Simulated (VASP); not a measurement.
OSZICAR of a VASP run on MoSe$_{2}$ (2H layered):

File OSZICAR:
```
       N       E                     dE             d eps       ncg     rms          rms(c)
DAV:   1     0.458579439591E+03    0.45858E+03   -0.28901E+04  1112   0.157E+03
DAV:   2    -0.578104726957E+01   -0.46436E+03   -0.45425E+03  1227   0.387E+02
DAV:   3    -0.303871630169E+02   -0.24606E+02   -0.24418E+02  1267   0.766E+01
DAV:   4    -0.309217301582E+02   -0.53457E+00   -0.53316E+00  1244   0.106E+01
DAV:   5    -0.309315836962E+02   -0.98535E-02   -0.98502E-02  1237   0.138E+00    0.264E+01
DAV:   6    -0.296597314779E+02    0.12719E+01   -0.16063E+01  1059   0.205E+01    0.757E+00
DAV:   7    -0.293124901126E+02    0.34724E+00   -0.10134E+01  1084   0.145E+01    0.707E+00
DAV:   8    -0.289446613340E+02    0.36783E+00   -0.15830E+00  1214   0.648E+00    0.176E+00
DAV:   9    -0.289491246185E+02   -0.44633E-02   -0.15764E-01  1333   0.187E+00    0.950E-01
DAV:  10    -0.289443460142E+02    0.47786E-02   -0.34400E-02  1228   0.104E+00    0.120E-01
DAV:  11    -0.289445468799E+02   -0.20087E-03   -0.10403E-03  1196   0.180E-01    0.567E-02
DAV:  12    -0.289445348907E+02    0.11989E-04   -0.27303E-04  1253   0.905E-02    0.125E-02
DAV:  13    -0.289445466683E+02   -0.11778E-04   -0.36717E-05  1195   0.332E-02    0.128E-02
DAV:  14    -0.289445470176E+02   -0.34933E-06   -0.65597E-06  1080   0.146E-02
   1 F= -.28944547E+02 E0= -.28944547E+02  d E =-.289445E+02
       N       E                     dE             d eps       ncg     rms          rms(c)
DAV:   1    -0.293306753599E+02   -0.38613E+00   -0.96433E+00  1006   0.243E+01    0.606E+00
DAV:   2    -0.290872851834E+02    0.24339E+00   -0.36147E+00  1125   0.109E+01    0.218E+00
DAV:   3    -0.289454669497E+02    0.14182E+00   -0.11340E+00  1110   0.440E+00    0.120E+00
DAV:   4    -0.289253425192E+02    0.20124E-01   -0.10691E-01  1070   0.195E+00    0.251E-01
DAV:   5    -0.289253920564E+02   -0.49537E-04   -0.16098E-02  1305   0.620E-01    0.301E-01
DAV:   6    -0.289252149729E+02    0.17708E-03   -0.21409E-03  1197   0.237E-01    0.716E-02
DAV:   7    -0.289252031221E+02    0.11851E-04   -0.30462E-04  1125   0.107E-01    0.294E-02
DAV:   8    -0.289252025252E+02    0.59688E-06   -0.24888E-05  1146   0.250E-02    0.807E-03
DAV:   9    -0.289252027289E+02   -0.20371E-06   -0.32341E-06  1022   0.840E-03
   2 F= -.28925203E+02 E0= -.28925203E+02  d E =0.193443E-01
       N       E                     dE             d eps       ncg     rms          rms(c)
DAV:   1    -0.291235199423E+02   -0.19832E+00   -0.42205E+00  1006   0.160E+01    0.440E+00
DAV:   2    -0.290022651215E+02    0.12125E+00   -0.12149E+00  1102   0.661E+00    0.126E+00
DAV:   3    -0.289608943700E+02    0.41371E-01   -0.39853E-01  1085   0.259E+00    0.747E-01
DAV:   4    -0.289512748849E+02    0.96195E-02   -0.50018E-02  1078   0.133E+00    0.202E-01
DAV:   5    -0.289514202456E+02   -0.14536E-03   -0.71107E-03  1263   0.440E-01    0.275E-01
DAV:   6    -0.289512908478E+02    0.12940E-03   -0.19901E-03  1120   0.206E-01    0.484E-02
DAV:   7    -0.289512781175E+02    0.12730E-04   -0.34552E-04  1252   0.110E-01    0.224E-02
DAV:   8    -0.289512723132E+02    0.58043E-05   -0.27139E-05  1243   0.264E-02    0.117E-02
DAV:   9    -0.289512726545E+02   -0.34131E-06   -0.17855E-06   802   0.721E-03
   3 F= -.28951273E+02 E0= -.28951273E+02  d E =-.672564E-02
       N       E                     dE             d eps       ncg     rms          rms(c)
DAV:   1    -0.289512889975E+02   -0.16684E-04   -0.43883E-04  1041   0.163E-01    0.436E-02
DAV:   2    -0.289512770152E+02    0.11982E-04   -0.12912E-04  1146   0.679E-02    0.127E-02
DAV:   3    -0.289512727751E+02    0.42401E-05   -0.42183E-05   994   0.268E-02    0.792E-03
DAV:   4    -0.289512719372E+02    0.83796E-06   -0.49668E-06   933   0.135E-02
   4 F= -.28951272E+02 E0= -.28951272E+02  d E =-.672492E-02
       N       E                     dE             d eps       ncg     rms          rms(c)
DAV:   1    -0.289518518133E+02   -0.57904E-03   -0.20587E-02  1000   0.931E-01    0.123E-01
DAV:   2    -0.289515280515E+02    0.32376E-03   -0.20328E-03  1233   0.235E-01    0.734E-02
DAV:   3    -0.289514445729E+02    0.83479E-04   -0.41216E-04  1181   0.103E-01    0.297E-02
DAV:   4    -0.289514167209E+02    0.27852E-04   -0.11294E-04  1102   0.535E-02    0.142E-02
DAV:   5    -0.289514159388E+02    0.78212E-06   -0.95690E-06  1037   0.146E-02
   5 F= -.28951416E+02 E0= -.28951416E+02  d E =-.144002E-03
```

Q: Which electronic solver shows in the log?

A: It is blocked Davidson (ALGO = Normal, or the opening steps of other solvers). The INCAR had ALGO = Normal.

Q: Can the final energy be trusted as converged?

A: The run converged. It stopped with EDIFF = 1E-6, NELM = 100, NSW = 60 and EDIFFG = -0.02 after 5 ionic steps (vdW-DF-cx, plane waves, VASP's PBE PAW potentials (set 64)).

The compound is MoSe2 in the 2H layered structure. This run relaxes it. Symmetry was kept, so distortions that lower it aren't found. The start is the result of an earlier pass.
